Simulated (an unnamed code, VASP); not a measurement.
# HfGeB (HfGeB in the AlB2 type): VASP beside the unnamed code

Wanted: the spread between two codes on one cell, functional and k mesh. The cell is generated by rule, not measured, and may not be a known phase. The cell is taken from a series of runs on this material, whose earlier steps may have relaxed, scaled, displaced or heated it; both programs get it as it stands.

Method: plane waves, with VASP 6.6.1 beside it; LDA, in the unnamed code.

The structure was built from a prototype and need not be the compound's stable phase.

### Step 1. Set-up

Symmetry: P-6m2, No. 187, hexagonal system. The conventional cell has a = 3.854 Å, b = 3.854 Å, c = 4.047 Å, α = 90.00°, β = 90.00°, γ = 120.00°. Nearest to Hf lie 6 B at 3.01 Å and 6 Ge at 3.01 Å. B has 3 Ge at 2.23 Å and 6 Hf at 3.01 Å nearest. Nearest to Ge lie 3 B at 2.23 Å and 6 Hf at 3.01 Å. Farther neighbours are not listed.

### Step 2. VASP: single point, LDA

With cell and atoms fixed, the geometry can't cause a difference; cores, projectors, grids and the points listed under the comparison can.

Lines of VASP's logs that name or quote its potential files are left out.

The input, INCAR:

```
SYSTEM = HfGeB
PREC = Accurate
ENCUT = 500
EDIFF = 1E-06
NELM = 120
ISMEAR = 0
SIGMA = 0.1
LREAL = .FALSE.
ALGO = Normal
GGA = PW92
NBANDS = 19
LASPH = .TRUE.
LORBIT = 11
LWAVE = .FALSE.
LCHARG = .FALSE.
ISIF = 2
GGA_COMPAT = .FALSE.
```

The input, POSCAR:

```
HfGeB
1.0
    3.8538200000      0.0000000000      0.0000000000
   -1.9269100000      3.3375100000      0.0000000000
    0.0000000000      0.0000000000      4.0465100000
Hf B Ge
1 1 1
Direct
    0.0000000000      0.0000000000      0.0000000000
    0.3333333333      0.6666666667      0.5000000000
    0.6666666667      0.3333333333      0.5000000000
```

The input, KPOINTS:

```
Automatic mesh
0
Gamma
6 6 4
0 0 0
```

The projector-augmented-wave data sets are Hf_pv, B and Ge_d (LDA family, release 64).

Started as:

```
> mpirun -np 1 vasp_std
```

Numbers of over 12 decimals in the logs are rounded to 6 here.

Output:

```text
[banner, memory and clock lines left out]
running    1 mpi-ranks, on    1 nodes
 distrk:  each k-point on    1 cores,    1 groups
 distr:  one band on    1 cores,    1 groups

 POSCAR found type information on POSCAR HfB Ge
 POSCAR found :  3 types and       3 ions
|                                                                             |
|               ----> ADVICE to this user running VASP <----                  |
|                                                                             |
|     You enforced a specific xc type in the INCAR file but a different       |
|     [... a line on the potential file left out ...]
|     I HOPE YOU KNOW WHAT YOU ARE DOING!                                     |
|                                                                             |

 LDA part: xc-table for (Slater(with rela. corr.)+PW92), standard interpolation
 POSCAR, INCAR and KPOINTS ok, starting setup
 FFT: planning ... GRIDC
 FFT: planning ... GRID_SOFT
 FFT: planning ... GRID
 WAVECAR not read
 entering main loop
       N       E                     dE             d eps       ncg     rms          rms(c)
DAV:   1     0.172301192324E+03    0.17230E+03   -0.13336E+04   865   0.262E+03
DAV:   2    -0.392914070046E+01   -0.17623E+03   -0.16997E+03   820   0.572E+02
DAV:   3    -0.238448170596E+02   -0.19916E+02   -0.19629E+02   918   0.118E+02
DAV:   4    -0.246144445397E+02   -0.76963E+00   -0.76531E+00  1148   0.237E+01
DAV:   5    -0.246239343820E+02   -0.94898E-02   -0.94805E-02   973   0.284E+00    0.256E+01
DAV:   6    -0.225129170371E+02    0.21110E+01   -0.96382E+00  1107   0.110E+01    0.187E+01
DAV:   7    -0.224772328283E+02    0.35684E-01   -0.60139E-01   994   0.509E+00    0.114E+01
DAV:   8    -0.224655827640E+02    0.11650E-01   -0.13783E-01   943   0.204E+00    0.205E+00
DAV:   9    -0.224582538821E+02    0.73289E-02   -0.26694E-02   952   0.924E-01    0.700E-01
DAV:  10    -0.224582389355E+02    0.14947E-04   -0.25751E-03   971   0.333E-01    0.496E-02
DAV:  11    -0.224581866001E+02    0.52335E-04   -0.35254E-04  1014   0.117E-01    0.103E-01
DAV:  12    -0.224581835837E+02    0.30164E-05   -0.46042E-05  1021   0.398E-02    0.166E-02
DAV:  13    -0.224581826559E+02    0.92783E-06   -0.59393E-06   882   0.256E-02
   1 F= -.22458183E+02 E0= -.22453888E+02  d E =-.858837E-02
```

Parts of OUTCAR (step 2):

```text
ion  position               nearest neighbor table
   1  0.000  0.000  0.000-   2 3.01   3 3.01   2 3.01   3 3.01   3 3.01   3 3.01   2 3.01   2 3.01
                             3 3.01   3 3.01   2 3.01   2 3.01
   2  0.333  0.667  0.500-   3 2.23   3 2.23   3 2.23   1 3.01   1 3.01   1 3.01   1 3.01   1 3.01
                             1 3.01
   3  0.667  0.333  0.500-   2 2.23   2 2.23   2 2.23   1 3.01   1 3.01   1 3.01   1 3.01   1 3.01
                             1 3.01

  LATTYP: Found a hexagonal cell.
 ALAT       =     3.8538200000
 C/A-ratio  =     1.0499997405

 Subroutine GETGRP returns: Found 12 space group operations
 (whereof 12 operations were pure point group operations)

The static configuration has the point symmetry D_3h.

 Found     21 irreducible k-points:

   k-points           NKPTS =     21   k-points in BZ     NKDIM =     21   number of bands    NBANDS=     19

   dimension x,y,z NGX =    28 NGY =   28 NGZ =   30
   dimension x,y,z NGXF=    56 NGYF=   56 NGZF=   60

   ENCUT  =  500.0 eV  36.75 Ry    6.06 a.u.   7.03  7.03  7.38*2*pi/ulx,y,z

   NELECT =      27.0000    total number of electrons

 k-points in reciprocal lattice and weights: Automatic mesh
   0.00000000  0.00000000  0.00000000       0.007
   0.16666667  0.00000000  0.00000000       0.042
   0.33333333  0.00000000  0.00000000       0.042
   0.50000000  0.00000000  0.00000000       0.021
   0.16666667  0.16666667  0.00000000       0.042
   0.33333333  0.16666667  0.00000000       0.083
   0.33333333  0.33333333  0.00000000       0.014
   0.00000000  0.00000000  0.25000000       0.014
   0.16666667  0.00000000  0.25000000       0.083
[...]
0.33333333  0.16666667  0.50000000       0.083
   0.33333333  0.33333333  0.50000000       0.014

 average (electrostatic) potential at core
       1 -38.3192       2 -33.4071       3 -74.6166

 E-fermi :   6.0085

 k-point     1 :       0.0000    0.0000    0.0000
  band No.  band energies     occupation
    ...
     10       2.9525      2.00000
     11       2.9525      2.00000
     12       3.0539      2.00000
     13       3.6089      2.00000
     14       5.5910      2.00000
     15       7.2269      0.00000
     16       7.2269      0.00000
     17       7.7111      0.00000
     18       7.7111      0.00000
     19       8.2435      0.00000

 k-point     2 :       0.1667    0.0000    0.0000
  band No.  band energies     occupation
    ...
     10       1.2366      2.00000
     11       2.7766      2.00000
     12       2.9476      2.00000
     13       3.8906      2.00000
     14       5.9807      1.30567
     15       7.0819      0.00000
     16       7.3299      0.00000
     17       7.4127      0.00000
     18       7.5744      0.00000
     19       8.1330      0.00000

 k-point     3 :       0.3333    0.0000    0.0000
  band No.  band energies     occupation
    ...
      9      -5.3697      2.00000
     10      -1.1337      2.00000
     11       2.4155      2.00000
     12       2.8408      2.00000
     13       3.6558      2.00000
     14       6.2292      0.00180
     15       6.8177      0.00000
     16       7.2858      0.00000
     17       7.6071      0.00000
     18       7.6666      0.00000
    ...

  Total       -8.7946839     -8.7947049     -8.9960467      0.0000000     -0.0000000      0.0000000
  in kB     -270.7298835   -270.7305289   -276.9285078      0.0000000     -0.0000000      0.0000000
  external PRESSURE =    -272.7963067 kB  Pullay stress =       0.0000000 kB

  energy-cutoff  :      500.00
  volume of cell :       52.05
      direct lattice vectors                 reciprocal lattice vectors
     3.853820000  0.000000000  0.000000000     0.259482799  0.149812285  0.000000000
    -1.926910000  3.337510000  0.000000000     0.000000000  0.299624570  0.000000000
     0.000000000  0.000000000  4.046510000     0.000000000  0.000000000  0.247126536

 POSITION                                       TOTAL-FORCE (eV/Angst)
 -----------------------------------------------------------------------------------
      0.00000      0.00000      0.00000         0.000000      0.000000      0.000000
     -0.00000      2.22501      2.02325         0.000000      0.000000      0.000000
      1.92691      1.11250      2.02325        -0.000000     -0.000000      0.000000
 -----------------------------------------------------------------------------------
    total drift:                                0.000003     -0.000000      0.000000

  FREE ENERGIE OF THE ION-ELECTRON SYSTEM (eV)
  ---------------------------------------------------
  free  energy   TOTEN  =       -22.4581826559 eV

  energy  without entropy=      -22.4495942830  energy(sigma->0) =      -22.45388847

 total charge
# of ion       s       p       d       tot
------------------------------------------
    1        0.232   6.211   1.505   7.948
    2        0.652   0.932   0.000   1.584
    3        1.100   1.277  10.079  12.455
--------------------------------------------------
tot          1.983   8.420  11.584  21.987

[... 3 further parts left out ...]
```

This run has no spin polarisation. Its electron count is odd, so without a moment it is a metal by construction. The k-mesh is coarse for a metal.

### Step 3. The unnamed code: single point, LDA

The unnamed code runs on its PAW soft_1 files.

The same cell, functional (in two slightly different forms), mesh and smearing now go to the unnamed code, which takes its cutoff from its data sets.

The input, input.yaml:

```yaml
crystal:
  lattice:
    - [3.85382, 0.0, 0.0]
    - [-1.92691, 3.33751, 0.0]
    - [0.0, 0.0, 4.04651]
  atoms:
    - { symbol: Hf, position: [0.0, 0.0, 0.0] }
    - { symbol: B, position: [0.33333333, 0.66666667, 0.5] }
    - { symbol: Ge, position: [0.66666667, 0.33333333, 0.5] }
kpoints:
  mp_grid: { grid: [6, 6, 4] }
hamiltonian:
  xc: lda
  pseudopotentials: { kind: paw, paw: { folder: soft_1 }, xc_functional: pbe }
scf:
  occupations: { method: gaussian, width: 0.1 }
output:
  forces: true
  stress: true
  eigenvalues: true
```

Started as:

```
> dft run input.yaml --threads 4 --pin off --max-ram 12288MiB --backend cpu --events-out ev --progress --plain --runs-dir out
```

Output:

```text
Engine: dft, aarch64-unknown-linux-gnu
Pseudopotentials: kind: paw
Pseudopotential: Hf, paw, valence charge 26, recommended cutoff 420 eV (normal), soft_1/Hf.paw
Pseudopotential: B, paw, valence charge 3, recommended cutoff 420 eV (normal), soft_1/B.paw
Pseudopotential: Ge, paw, valence charge 14, recommended cutoff 420 eV (normal), soft_1/Ge.paw
Functional definition: SPW92
  exchange = slater_x
  correlation = pw_c
Crystal: 3 atoms, lattice volume = 52.047 Å³
Basis set: ecut = 420 eV, 1021 PW (Γ)
Bands: 26, of which v1, the nominal top of the filled ones, is band 22 counted from 1 (21 counted from 0)
Symmetry: 12 space group operations
Space group: P-6m2 (ITA 187), of the structure as read, at distance tolerance 3.7e-5 Å
k-points: 21 of 144 (time reversal used)
Non-local potential: Hf, projectors of the file, l = 0: 3, l = 1: 2, l = 2: 2, l = 3: 3
Non-local potential: B, projectors of the file, l = 0: 2, l = 1: 2, l = 2: 1
Non-local potential: Ge, projectors of the file, l = 0: 2, l = 1: 2, l = 2: 3, l = 3: 1
PAW form: soft (Blöchl's): semilocal exchange-correlation on the pseudo side does not see the compensation charge
PAW frozen core: Hf, regenerated for the run's functional, and the local potential with it (the file was generated under x = pbe(κ = 0.804, μ = 0.219515), c = pbe(β = 0.066725))
PAW frozen core: B, regenerated for the run's functional, and the local potential with it (the file was generated under x = pbe(κ = 0.804, μ = 0.219515), c = pbe(β = 0.066725))
PAW frozen core: Ge, regenerated for the run's functional, and the local potential with it (the file was generated under x = pbe(κ = 0.804, μ = 0.219515), c = pbe(β = 0.066725))
PAW one-centre angular grid: Hf, 590 points (default); XC on 64 Gauss nodes
PAW one-centre angular grid: B, 110 points (default); XC on 64 Gauss nodes
PAW one-centre angular grid: Ge, 590 points (default); XC on 64 Gauss nodes
Initial density: superposition of atomic densities (chi_scale 0.1, normalization cell, long waves kept (reshape's long-wave potential 0.00 eV rms))
Initial wavefunctions: pseudopotential atomic-orbital guess
Functional: x = slater, c = lda
SCF iter   1: F=—  HF=-19842.536894 eV  |F-HF|=—  |Δ(HF+E_count)|=         —  Δρ=4.34e-2  dr2=1.29e0  ethr=3.10e-3  ⟨swp⟩=4.1  Hψ=1890  notcnv=0
preconditioner: auto → Kerker (q_TF=auto, 2.643 Å⁻¹)  [metal: Δε(μ)=0.018 eV  Ē_g=17.917 eV  σ=0.100 eV  W_gap=0.10  n_scr=20 (ndim 8)  ℏωp=33.0 eV  f_vac=0.000  D(μ)=2.08/eV (n_scr^D=20)]
SCF iter   2: F=—  HF=-19842.189226 eV  |F-HF|=—  |Δ(HF+E_count)|=   3.48e-1  Δρ=2.22e-2  dr2=3.20e-1  ethr=3.01e-3  ⟨swp⟩=2.0  Hψ=1173  notcnv=0  defer=3
SCF iter   3: F=—  HF=-19842.094870 eV  |F-HF|=—  |Δ(HF+E_count)|=   9.44e-2  Δρ=1.01e-2  dr2=6.70e-2  ethr=7.45e-4  ⟨swp⟩=2.0  Hψ=994  notcnv=0  defer=3
SCF iter   4: F=—  HF=-19842.074584 eV  |F-HF|=—  |Δ(HF+E_count)|=   2.03e-2  Δρ=3.19e-3  dr2=5.25e-3  ethr=1.56e-4  ⟨swp⟩=2.2  Hψ=1080  notcnv=0  defer=3
SCF iter   5: F=—  HF=-19842.074399 eV  |F-HF|=—  |Δ(HF+E_count)|=   1.85e-4  Δρ=1.27e-3  dr2=7.55e-4  ethr=1.22e-5  ⟨swp⟩=2.0  Hψ=981  notcnv=0  defer=3
SCF iter   6: F=—  HF=-19842.073615 eV  |F-HF|=—  |Δ(HF+E_count)|=   7.85e-4  Δρ=3.75e-4  dr2=8.33e-5  ethr=1.76e-6  ⟨swp⟩=2.0  Hψ=920  notcnv=0  defer=3
SCF iter   7: F=—  HF=-19842.073623 eV  |F-HF|=—  |Δ(HF+E_count)|=   8.30e-6  Δρ=1.69e-4  dr2=2.34e-5  ethr=1.94e-7  ⟨swp⟩=2.0  Hψ=1001  notcnv=0  defer=3
SCF iter   8: F=—  HF=-19842.073617 eV  |F-HF|=—  |Δ(HF+E_count)|=   5.59e-6  Δρ=4.37e-5  dr2=2.27e-6  ethr=5.44e-8  ⟨swp⟩=2.0  Hψ=1000  notcnv=0  defer=3
SCF iter   9: F=—  HF=-19842.073617 eV  |F-HF|=—  |Δ(HF+E_count)|=   5.78e-7  Δρ=1.52e-5  dr2=1.89e-7  ethr=5.28e-9  ⟨swp⟩=2.0  Hψ=665  notcnv=0  defer=3
SCF iter  10: F=-19842.073617 eV  HF=-19842.073617 eV  |F-HF|=1.63e-8  |Δ(HF+E_count)|=   8.84e-8  Δρ=3.46e-6  dr2=1.24e-8  ethr=2.33e-10  ⟨swp⟩=5.5  Hψ=2148  notcnv=0
the search or the solves at the SCF's close seem to have found levels that the self-consistency loop had missed (the run counts 1). By its estimate they hold under 1e-12 electrons; where the run keeps them, the occupations were computed again with them
SCF 1 converged in 10 iterations: F = -19842.073617 eV  dr2 = 1.24e-8
  greatest PAW one-centre occupation: 0.998 electrons in one spin orbital (limit 2), on the Hf atom at site 0 (counted from 0), in its partial waves of l = 3
SCF converged after 10 iterations
Free energy (F): -19842.073617 eV
Harris-Foulkes:  -19842.073617 eV  (|F-HF|=1.63e-8)
Internal energy: -19842.065421 eV  (E = F + TS)
E sigma→0 (E₀):  -19842.069519 eV
Entropy (-TS):   -0.008196 eV (-2.732 meV/atom)
Fermi energy:    13.540528 eV
--- Per-component energies (eV) ---
  E_band       = -237.329316
  E_kinetic    = 535.992494
  E_local      = -9095.147462  (includes V_loc(G=0)·N_el)
  E_nonlocal   = 302.741782
  E_hartree    = 4365.395422
  E_xc         = -362.528526
  E_vxc        = -351.743711  (∫ρ·V_xc dr)
  E_paw        = -9458.964567  (= ΣΔE_a)
  E_vpaw       = -359.957505  (= ΣTr[D̂ρ^β])
  E_aug_tail   = 0.000130  (compensation charges beyond the density's cutoff)
  E_ewald      = -6133.965943
  E_core_change = 4.411249  (= ΣΔE_core)
  E_smearing   = -0.008196  (= −TS)
  E_closure    = -0.000000  (closes the sum)
  Σ components = -19842.073617   (vs F -19842.073617, Δ=0.00e0)
--- Forces (eV/Å), atoms counted from 1 ---
  atom   1  Hf    -0.00000000     0.00000000     0.00000000
  atom   2  B     -0.00000000     0.00000000     0.00000000
  atom   3  Ge     0.00000000    -0.00000000     0.00000000
  max |Σ_I F_I| component: 1.39e-17 eV/Å
--- Stress (GPa, compression-positive) ---
      -26.761484       0.000000       0.000000
        0.000000     -26.761484       0.000000
        0.000000       0.000000     -27.287676
  P = ⅓ Tr σ = -26.9369 GPa (-269.369 kbar)
--- Band table (eV; the first three rows and the last of 21) ---
  k-point 0: bands = [... 18 lower, 10.4829, 10.5862, 11.1337, 13.1158, 14.7707, 14.7707, 15.2462, 15.2462]
  k-point 1: bands = [... 18 lower, 10.9031, 10.9031, 13.2040, 13.2452, 13.2452, 13.4593, 14.6502, 14.6502]
  k-point 2: bands = [... 18 lower, 11.6069, 11.6069, 12.6156, 12.6156, 13.4167, 13.4167, 13.7903, 14.5429]
  k-point 20: bands = [... 18 lower, 8.1860, 9.8767, 10.4615, 13.8342, 15.5657, 15.5771, 15.7687, 16.5148]
```

Run time: 1.3 s. Hardware: 4 threads of Arm Neoverse V2, shared host; peak memory 0.37 GiB.

The run ends at a pressure of -26.94 GPa.

### Step 4. Differences

Known differences besides the potentials themselves: the data sets hold 43 valence electrons in the unnamed code (on its PAW soft_1 files) and 27 in VASP; the cutoff is 420 eV in the unnamed code and 500 eV in VASP; VASP's log shows a relativistic correction to its local exchange, the unnamed code's none. Total energies have different zeros and are not compared.

The two programs side by side:

| quantity | unnamed code | VASP | difference |
| --- | --- | --- | --- |
| pressure (GPa) | -26.94 | -27.28 | +0.34 |

### Step 5. Summary of results

```json
{
  "difference in pressure (single point, LDA)": "0.34 GPa"
}
```

**Reading.** The difference in pressure is 0.34 GPa (single point, LDA), within the 1 GPa picked in this series as the mark of a large difference. The data sets hold unlike numbers of valence electrons (43 in the unnamed code and 27 in VASP), so part of the differences may come from the potentials. Such differences can come from data sets, numerical settings and the points named under the comparisons, not from the functional's error against experiment.

[Lines on the potential files, build, host, timing and source positions are cut from VASP's logs without a mark.]

[Logs are printed without paths, hosts, clocks, repeated set-up lines and the standing remarks that a program may print on its own settings, such as how far it seeks lower states.]

[Hosts, paths, dates, database ids (printed as entryN), source tags and the programs' standing remarks are cut or masked in the printed files.]

[VASP runs that did not converge can be left out without a line of their own.]
